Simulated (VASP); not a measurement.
Data:

```yaml
crystal:
  lattice:
    - [1.81989, -3.15213, 0.00000]
    - [1.81989, 3.15213, 0.00000]
    - [0.00000, 0.00000, 5.57130]
  atoms:
    - { symbol: Dy, position: [0.33333, 0.66667, 0.25000] }
    - { symbol: Dy, position: [0.66667, 0.33333, 0.75000] }
```

Level of theory: r2SCAN meta-GGA, VASP's PBE PAW potentials (set 64) (plane waves; VASP). Run with 400 eV cut-off, 13×13×8 Γ-centred mesh, tetrahedra with Blöchl corrections, potentials Dy_3.

The 4f electrons are frozen in the core of the lanthanide potential, so the 4f levels and their magnetism are missing.

Question: Tabulate the total density of states (states/eV per cell) against energy (eV; zero at the valence-band maximum or, without a gap, the Fermi level).

Answer: 
```tsv
E (eV)	DOS (states/eV)
-9.91	0.00
-9.52	0.00
-9.23	0.00
-8.85	0.00
-8.56	0.00
-8.17	0.00
-7.88	0.00
-7.50	0.00
-7.11	0.00
-6.82	0.00
-6.44	0.00
-6.15	0.00
-5.76	0.00
-5.47	0.00
-5.09	0.09
-4.80	0.16
-4.42	0.23
-4.03	0.30
-3.74	0.37
-3.35	0.46
-3.07	0.55
-2.68	0.73
-2.39	0.95
-2.01	1.80
-1.62	1.60
-1.33	2.00
-0.95	2.02
-0.66	1.85
-0.27	2.93
0.02	3.34
0.40	1.39
0.69	1.37
1.08	1.84
```
The table stops at 1.08 eV because the run held only 13 bands, four of them above the number needed for the electrons, and so misses states higher up.

Within 2 eV below the Fermi level the largest weight inside VASP's projection spheres is Dy d, then Dy p.

The compound is Dy in the hcp structure. It was relaxed first.
